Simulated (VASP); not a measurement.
Computed with PBEsol GGA, VASP's PBE PAW potentials (set 64) (plane waves; VASP 6.6.1).

VASP ran on this input.

### KPOINTS
```
k-points along high-symmetry lines
10
Line-mode
Reciprocal
  0.000000   0.000000   0.000000 ! GAMMA
  0.000000   0.500000   0.000000 ! X

  0.000000   0.500000   0.000000 ! X
  0.500000   0.500000   0.000000 ! M

  0.500000   0.500000   0.000000 ! M
  0.000000   0.000000   0.000000 ! GAMMA

  0.000000   0.000000   0.000000 ! GAMMA
  0.000000   0.000000   0.500000 ! Z

  0.000000   0.000000   0.500000 ! Z
  0.000000   0.500000   0.500000 ! R

  0.000000   0.500000   0.500000 ! R
  0.500000   0.500000   0.500000 ! A

  0.500000   0.500000   0.500000 ! A
  0.000000   0.000000   0.500000 ! Z

  0.000000   0.500000   0.000000 ! X
  0.000000   0.500000   0.500000 ! R

  0.500000   0.500000   0.000000 ! M
  0.500000   0.500000   0.500000 ! A
```

INCAR:
```
SYSTEM  =  SnO
PREC  =  Accurate; ENCUT  =  520; LREAL  =  .False.
LASPH  =  .True.; ICHARG  =  11
EDIFF  =  1E-7; NELM  =  100; ALGO  =  Normal
LMAXMIX  =  4
ISMEAR  =  0; SIGMA  =  0.05
GGA  =  PS
LWAVE  =  .False.; LCHARG  =  .False.; LORBIT  =  11
```

POSCAR:
```
SnO
1.0
  3.8112905667   0.0000000000   0.0000000000
  0.0000000000   3.8112905667   0.0000000000
  0.0000000000   0.0000000000   4.7301221257
Sn O
2 2
Cartesian
  1.9056452833   0.0000000000   1.1535516506
  3.8112905667   1.9056452833   3.5765704751
  3.8112905667   0.0000000000   0.0000000000
  1.9056452833   1.9056452833   0.0000000000
```

POTCAR, in this order: Sn_d O (PBE.64 set). Program: vasp_std. Read from the step before: CHGCAR.

Output of the run:

OSZICAR:
```
       N       E                     dE             d eps       ncg     rms          rms(c)
DAV:   1     0.382763958938E+03    0.38276E+03   -0.20753E+04  4416   0.258E+03
DAV:   2     0.282875257586E+02   -0.35448E+03   -0.34813E+03  4640   0.585E+02
DAV:   3    -0.217383310123E+02   -0.50026E+02   -0.49015E+02  5232   0.187E+02
DAV:   4    -0.236762490089E+02   -0.19379E+01   -0.19204E+01  4848   0.402E+01
DAV:   5    -0.237314503417E+02   -0.55201E-01   -0.55181E-01  5680   0.686E+00
DAV:   6    -0.237333350095E+02   -0.18847E-02   -0.18846E-02  5624   0.109E+00
DAV:   7    -0.237334119359E+02   -0.76926E-04   -0.76926E-04  6256   0.175E-01
DAV:   8    -0.237334128940E+02   -0.95817E-06   -0.95845E-06  5816   0.191E-02
DAV:   9    -0.237334129325E+02   -0.38476E-07   -0.38404E-07  3912   0.285E-03
   1 F= -.23733413E+02 E0= -.23732023E+02  d E =-.277907E-02
```

File OUTCAR:
```
 val. band max:        7.1532370966   @ k =   0.5000   0.5000   0.0556

 cond. band min:       7.1854102737   @ k =   0.0000   0.0000   0.0556



 k-point     1 :       0.0000    0.0000    0.0000
  band No.  band energies     occupation
      1     -14.6914      2.00000
      2     -14.2575      2.00000
      3     -14.2575      2.00000
      4     -14.2454      2.00000
      5     -14.2070      2.00000
      6     -14.2036      2.00000
      7     -14.1446      2.00000
      8     -14.1436      2.00000
      9     -14.1206      2.00000
     10     -14.1206      2.00000
     11     -12.9361      2.00000
     12     -10.2310      2.00000
     13      -0.3922      2.00000
     14       0.3626      2.00000
     15       0.9073      2.00000
     16       0.9073      2.00000
     17       3.7524      2.00000
     18       4.0525      2.00000
     19       4.0525      2.00000
     20       7.2022      0.30979
     21       9.3517      0.00000
     22      11.7383      0.00000
     23      11.7383      0.00000
     24      11.8052      0.00000

 k-point     2 :       0.0000    0.0556    0.0000
  band No.  band energies     occupation
      1     -14.6897      2.00000
      2     -14.2569      2.00000
      3     -14.2566      2.00000
      4     -14.2447      2.00000
      5     -14.2071      2.00000
      6     -14.2024      2.00000
      7     -14.1572      2.00000
      8     -14.1445      2.00000
      9     -14.1215      2.00000
     10     -14.1208      2.00000
     11     -12.9075      2.00000
     12     -10.2467      2.00000
     13      -0.4113      2.00000
     14       0.3710      2.00000
     15       0.9268      2.00000
     16       0.9280      2.00000
     17       3.7021      2.00000
     18       4.0195      2.00000
     19       4.0240      2.00000
     20       7.2106      0.21000
     21       9.4493      0.00000
     22      11.3237      0.00000
     23      11.7583      0.00000
     24      12.0005      0.00000

...
```

The band edges printed in OUTCAR are sorted by occupation and don't mark a real gap: band 20, the highest valence band, is partly empty at Γ, and the run gives a metal, though real SnO is a semiconductor. The density is held fixed in this step, so its total energy and stress have no physical meaning. Without a dispersion term in the relaxation, distances and binding between the weakly bound layers, chains or molecules are unreliable, and so is what depends on them. Unless said otherwise, spin-orbit coupling is left out, though it shifts the bands of the heavy elements here.

The structure comes from a measured SnO entry (P4/nmm) of the Crystallography Open Database, whose conditions weren't checked. It was relaxed first, which changed the volume by -5 %.
